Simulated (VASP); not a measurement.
MgF2 (rutile) is relaxed at rising pressure, each step from the one before. Symmetry mostly holds the structure type, and other phases were not tried. The mesh follows the cell, and a change of mesh leaves a small step in the series.

```
CELL_PARAMETERS angstrom
      4.52498     0.00000     0.00000
      0.00000     4.52498     0.00000
      0.00000     0.00000     2.99745
ATOMIC_POSITIONS crystal
  Mg 0.00000 0.00000 0.00000
  Mg 0.50000 0.50000 0.50000
  F  0.30264 0.30264 0.00000
  F  0.80264 0.19736 0.50000
  F  0.19736 0.80264 0.50000
  F  0.69736 0.69736 0.00000
```

Level of theory: LDA (Ceperley-Alder, Perdew-Zunger), VASP's LDA PAW potentials (set 64) (plane waves; VASP). Settings: 620 eV cut-off, 5×5×7 Γ-centred mesh, Gaussian smearing of 0.050 eV, potentials Mg F.

| P (GPa) | V (Å³/atom) | H − H(0) (eV/atom) | space group | gap on the mesh (eV) | k-mesh |
|---|---|---|---|---|---|
| 0 | 10.23 | 0.000 | P4_2/mnm | 7.19 | 5×5×7 |
| 5 | 9.84 | 0.315 | P4_2/mnm | 7.47 | 5×5×8 |
| 10 | 9.52 | 0.618 | P4_2/mnm | 7.71 | 5×5×8 |
| 20 | 9.02 | 1.199 | P4_2/mnm | 8.14 | 5×5×8 |
| 30 | 8.63 | 1.752 | P4_2/mnm | 8.50 | 5×5×8 |
| 45 | 8.17 | 2.540 | P4_2/mnm | 8.96 | 5×5×8 |

Pressures at which the relaxation failed are left out.

The compound is MgF2 in the rutile structure.
